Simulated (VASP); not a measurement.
Level of theory: PBEsol GGA, VASP's PBE PAW potentials (set 64) (plane waves; VASP).

VASP input:

### KPOINTS
```
Automatic mesh
0
Gamma
5 5 4
0 0 0
```

INCAR:
```
# general
SYSTEM  = CdTe
PREC    = Accurate
ENCUT   = 400
LREAL   = .False.
LASPH   = .True.   # aspherical one-centre terms

# electronic loop
EDIFF   = 1E-6
NELM    = 100   # most electronic steps
ALGO    = Normal
LMAXMIX = 4   # l cut-off of mixed one-centre charges

# smearing
ISMEAR  = 0   # Gaussian
SIGMA   = 0.05   # width (eV)

# functional
GGA     = PS   # PBEsol

# ions
ISIF    = 2   # forces and stress, cell fixed

# output
LWAVE   = .True.
LCHARG  = .False.
LORBIT  = 11   # lm-projected
```

### KPOINTS_OPT
```
k-points along high-symmetry lines
15
Line-mode
Reciprocal
  0.000000   0.000000   0.000000 ! GAMMA
  0.500000   0.500000   0.000000 ! S

  0.000000   0.000000   0.000000 ! GAMMA
  0.000000   0.000000   0.500000 ! Z

  0.000000   0.000000   0.000000 ! GAMMA
  0.500000   0.000000   0.000000 ! X

  0.000000   0.000000   0.000000 ! GAMMA
  0.000000   0.500000   0.000000 ! Y

  0.000000   0.000000   0.000000 ! GAMMA
  0.500000   0.000000   0.500000 ! U

  0.000000   0.000000   0.000000 ! GAMMA
  0.000000   0.500000   0.500000 ! T

  0.500000   0.500000   0.000000 ! S
  0.500000   0.500000   0.500000 ! R

  0.000000   0.000000   0.500000 ! Z
  0.500000   0.500000   0.500000 ! R
```

File POSCAR:
```
CdTe
12.856320
  0.3599686784   0.0000000000   0.0000000000
  0.0000000000   0.3599686784   0.0000000000
  0.0000000000   0.0000000000   0.5000000000
Cd Te
2 2
Cart
  0.0000000000   0.0000000000   0.0000000000
  0.1799843392   0.1799843392   0.2500000000
  0.1799843392   0.0000000000   0.1250000000
  0.0000000000   0.1799843392   0.3750000000
```

POTCAR, in this order: Cd Te (PBE.64 set). Program: vasp_std.

The run wrote:

OSZICAR:
```
       N       E                     dE             d eps       ncg     rms          rms(c)
DAV:   1     0.194979407098E+03    0.19498E+03   -0.14142E+04   792   0.115E+03
DAV:   2    -0.209492795245E+01   -0.19707E+03   -0.19306E+03   900   0.298E+02
DAV:   3    -0.113686232234E+02   -0.92737E+01   -0.92539E+01   924   0.686E+01
DAV:   4    -0.114788214583E+02   -0.11020E+00   -0.11018E+00  1014   0.647E+00
DAV:   5    -0.114799323984E+02   -0.11109E-02   -0.11109E-02   924   0.659E-01    0.782E+00
DAV:   6    -0.109983217814E+02    0.48161E+00   -0.12250E+00   866   0.119E+01    0.634E+00
DAV:   7    -0.109666772145E+02    0.31645E-01   -0.36406E-01   852   0.334E+00    0.254E+00
DAV:   8    -0.109640839423E+02    0.25933E-02   -0.29817E-02   882   0.199E+00    0.777E-01
DAV:   9    -0.109640944793E+02   -0.10537E-04   -0.30711E-03   864   0.610E-01    0.219E-01
DAV:  10    -0.109640307199E+02    0.63759E-04   -0.51859E-04   888   0.226E-01    0.767E-02
DAV:  11    -0.109640788348E+02   -0.48115E-04   -0.30368E-04   852   0.144E-01    0.416E-02
DAV:  12    -0.109640694723E+02    0.93625E-05   -0.44432E-05   906   0.670E-02    0.280E-02
DAV:  13    -0.109640693423E+02    0.12997E-06   -0.14552E-05   876   0.203E-02    0.303E-02
DAV:  14    -0.109640701203E+02   -0.77794E-06   -0.24402E-06   676   0.934E-03
   1 F= -.10964070E+02 E0= -.10964070E+02  d E =-.233258E-13
       N       E                     dE             ncg
       N       E                     dE             ncg
       N       E                     dE             ncg
       N       E                     dE             ncg
       N       E                     dE             ncg
       N       E                     dE             ncg
       N       E                     dE             ncg
```

**OUTCAR**
```
------------------------ aborting loop because EDIFF is reached ----------------------------------------
  FORCE on cell =-STRESS in cart. coord.  units (eV):
  Direction    XX          YY          ZZ          XY          YZ          ZX
  --------------------------------------------------------------------------------------
  Total       -0.4453997     -0.4453997     -0.2593408      0.0000000      0.0000000      0.0000000
  in kB       -5.1833565     -5.1833565     -3.0180886      0.0000000      0.0000000      0.0000000
  external PRESSURE =      -4.4616005 kB  Pullay stress =       0.0000000 kB
  volume of cell :      137.67
      direct lattice vectors                 reciprocal lattice vectors
     4.627872520  0.000000000  0.000000000     0.216082011  0.000000000  0.000000000
     0.000000000  4.627872520  0.000000000     0.000000000  0.216082011  0.000000000
     0.000000000  0.000000000  6.428160000     0.000000000  0.000000000  0.155565512
  FREE ENERGIE OF THE ION-ELECTRON SYSTEM (eV)
  ---------------------------------------------------
  free  energy   TOTEN  =       -10.9640701203 eV

  energy  without entropy=      -10.9640701203  energy(sigma->0) =      -10.96407012

 total charge

# of ion       s       p       d       tot
------------------------------------------
    1        0.471   0.313   9.524  10.309
    2        0.471   0.313   9.524  10.309
    3        1.352   2.042   0.021   3.415
    4        1.352   2.042   0.021   3.415
--------------------------------------------------
tot          3.647   4.711  19.090  27.448
```
(Selected blocks of OUTCAR.)

The compound is CdTe in the zinc blende structure. This bulk cell, without surfaces, stands for a film held at an in-plane strain of +1 % and +1 %. Its height c was set and not relaxed, so stress remains along z. The four-atom cell is twice the primitive one, so its bands are folded and the k-point labels are those of this cell's own zone, not of the fcc zone.
